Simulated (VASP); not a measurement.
Method: LDA (Ceperley-Alder, Perdew-Zunger), VASP's LDA PAW potentials (set 64) (plane waves; VASP).

VASP input:

POSCAR:
```
K3AuO
5.220210
  1.0000000000   0.0000000000   0.0000000000
  0.0000000000   1.0000000000   0.0000000000
  0.0000000000   0.0000000000   1.0000000000
K Au O
3 1 1
Cart
  0.0000000000   0.5000000000   0.5000000000
  0.5000000000   0.0000000000   0.5000000000
  0.5000000000   0.5000000000   0.0000000000
  0.0000000000   0.0000000000   0.0000000000
  0.5000000000   0.5000000000   0.5000000000
```

KPOINTS:
```
Automatic mesh
0
Gamma
5 5 5
0 0 0
```

### INCAR
```
# general
SYSTEM  =K3AuO
PREC    =Accurate
ENCUT   =400
LREAL   =.FALSE.
LASPH   =.TRUE.

# electronic loop
EDIFF   =1E-8   # SCF stop (eV)
NELM    =100   # most electronic steps
ALGO    =Normal   # blocked Davidson
LMAXMIX =6   # l cut-off of mixed one-centre charges

# smearing
ISMEAR  =-1   # Fermi-Dirac
SIGMA   =0.02   # width (eV)

# ions
IBRION  =8   # DFPT with symmetry
NSW     =1   # most ionic steps
ISIF    =2   # forces and stress, cell fixed

# output
LWAVE   =.FALSE.
LCHARG  =.FALSE.

# other
LEPSILON=.TRUE.
```

POTCAR, in this order: K_sv Au O (LDA.64 set). Program: vasp_std.

At this cut-off the stress carries a Pulay error, which pulls relaxed volumes low.

Question: Predict the energy per atom (σ→0), pressure.

Answer: 
```yaml
energy per atom (σ→0): -3.432 eV/atom
pressure: -2.48 GPa
```

OSZICAR:
```
...
RMM:   9    -0.363147526606E+00    0.45945E-05   -0.28457E-07  2027   0.121E-03    0.520E-04
RMM:  10    -0.363147269964E+00    0.25664E-06   -0.40682E-07  1999   0.632E-04    0.208E-04
RMM:  11    -0.363148590684E+00   -0.13207E-05   -0.23737E-07  2092   0.394E-04    0.184E-04
RMM:  12    -0.363148459469E+00    0.13121E-06    0.89631E-08  2182   0.245E-04    0.639E-05
RMM:  13    -0.363148487531E+00   -0.28061E-07   -0.13680E-07  2219   0.178E-04    0.166E-05
RMM:  14    -0.363148467938E+00    0.19593E-07   -0.45397E-08  2164   0.151E-04    0.196E-05
RMM:  15    -0.363148464212E+00    0.37257E-08   -0.44319E-08  2232   0.139E-04    0.143E-05
 Linear response finished
```

The structure comes from a computed database's K3AuO entry (Pm-3m); how it stands against other phases isn't given here. The cell was not relaxed at this level. The run is one of a series of settings (EDIFF = 1E-8, IBRION = 8, LEPSILON = .TRUE., NSW = 1 against the base run), some of them coarse on purpose.
